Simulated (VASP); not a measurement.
Output of a VASP run:

**OSZICAR**
```
       N       E                     dE             d eps       ncg     rms          rms(c)
DAV:   1     0.199430776541E+03    0.19943E+03   -0.11736E+04  1856   0.148E+03
DAV:   2    -0.304369931798E+00   -0.19974E+03   -0.19773E+03  2000   0.370E+02
DAV:   3    -0.204349626978E+02   -0.20131E+02   -0.19765E+02  2888   0.105E+02
DAV:   4    -0.209807573935E+02   -0.54579E+00   -0.54560E+00  2200   0.179E+01
DAV:   5    -0.210043557633E+02   -0.23598E-01   -0.23597E-01  2968   0.317E+00    0.127E+01
DAV:   6    -0.197818348477E+02    0.12225E+01   -0.46133E+01  2520   0.487E+01    0.112E+01
DAV:   7    -0.184005567508E+02    0.13813E+01   -0.29035E+01  2632   0.351E+01    0.492E+00
DAV:   8    -0.181808436094E+02    0.21971E+00   -0.38398E+00  2320   0.146E+01    0.207E+00
DAV:   9    -0.181297544822E+02    0.51089E-01   -0.46620E-01  2312   0.508E+00    0.397E-01
DAV:  10    -0.181313889614E+02   -0.16345E-02   -0.18106E-02  2104   0.115E+00    0.229E-01
DAV:  11    -0.181315558101E+02   -0.16685E-03   -0.17570E-02  2768   0.854E-01    0.184E-01
DAV:  12    -0.181309702265E+02    0.58558E-03   -0.34876E-03  2544   0.386E-01    0.409E-02
DAV:  13    -0.181309814734E+02   -0.11247E-04   -0.53244E-05  1992   0.682E-02    0.239E-02
DAV:  14    -0.181309707655E+02    0.10708E-04   -0.65124E-05  2904   0.522E-02    0.455E-03
DAV:  15    -0.181309709624E+02   -0.19687E-06   -0.14199E-06  1912   0.978E-03    0.252E-03
DAV:  16    -0.181309708976E+02    0.64759E-07   -0.91069E-07  2288   0.542E-03
   1 F= -.19478075E+02 E0= -.19478071E+02  d E =-.194781E+02
       N       E                     dE             d eps       ncg     rms          rms(c)
DAV:   1    -0.181309654332E+02    0.55292E-05   -0.11533E-03  1856   0.239E-01    0.175E-02
DAV:   2    -0.181309679470E+02   -0.25138E-05   -0.95537E-05  2144   0.702E-02    0.152E-02
DAV:   3    -0.181309653492E+02    0.25978E-05   -0.27415E-05  2632   0.380E-02    0.614E-03
DAV:   4    -0.181309646879E+02    0.66137E-06   -0.28485E-06  2216   0.106E-02    0.306E-03
DAV:   5    -0.181309645205E+02    0.16735E-06   -0.20510E-07  1304   0.396E-03    0.675E-04
DAV:   6    -0.181309644670E+02    0.53544E-07   -0.27825E-08   992   0.186E-03
   2 F= -.19478090E+02 E0= -.19478083E+02  d E =-.152933E-04
```

File OUTCAR:
```
------------------------ aborting loop because EDIFF is reached ----------------------------------------
 Edisp (eV)   -1.34713
  FORCE on cell =-STRESS in cart. coord.  units (eV):
  Direction    XX          YY          ZZ          XY          YZ          ZX
  --------------------------------------------------------------------------------------
  Total      -0.01355    -0.01355    -0.02845     0.00000    -0.00000     0.00000
  in kB      -0.35162    -0.35162    -0.73791     0.00000    -0.00000     0.00000
  external pressure =       -0.48 kB  Pullay stress =        0.00 kB
  volume of cell :       61.76
      direct lattice vectors                 reciprocal lattice vectors
     1.743585966 -3.019979548 -0.000000000     0.286765327 -0.165564035 -0.000000000
     1.743585966  3.019979548  0.000000000     0.286765327  0.165564035  0.000000000
     0.000000000 -0.000000000  5.864792659     0.000000000 -0.000000000  0.170509012
  FREE ENERGIE OF THE ION-ELECTRON SYSTEM (eV)
  ---------------------------------------------------
  free  energy   TOTEN  =       -19.4780900564 eV

  energy  without entropy=      -19.4780703351  energy(sigma->0) =      -19.47808348

 reached required accuracy - stopping structural energy minimisation
```
(Selected blocks of OUTCAR.)

File POSCAR:
```
TiSe2
1
    1.7434735602    -3.0197848552     0.0000000000
    1.7434735602     3.0197848552     0.0000000000
    0.0000000000     0.0000000000     5.8655489194
Ti Se
1 2
Direct
  0.0000000000   0.0000000000   0.0000000000
  0.3333330000   0.6666670000   0.2643232488
  0.6666670000   0.3333330000   0.7356767512
```

Question: Write an INCAR and KPOINTS that could have produced this output.

Answer: One answer among several that fit: the input of the run itself, PBE GGA with D3 dispersion (Becke-Johnson damping), plane waves, VASP's PBE PAW potentials (set 64).

### INCAR
```
SYSTEM=TiSe2
PREC=Accurate; ENCUT=520; LREAL=.FALSE.
LASPH=.TRUE.
EDIFF=1E-7; NELM=100; ALGO=Normal
LMAXMIX=4
ISMEAR=1; SIGMA=0.1
GGA=PE; IVDW=12
IBRION=2; NSW=30; ISIF=4
EDIFFG=-0.01
LWAVE=.FALSE.; LCHARG=.FALSE.
```

### KPOINTS
```
Automatic mesh
0
Gamma
10 10 5
0 0 0
```

POTCAR, in this order: Ti_sv Se (PBE.64 set). Program: vasp_std.

The compound is TiSe2 in the 1T layered structure. This run relaxes it. Symmetry was kept, so distortions that lower it aren't found.
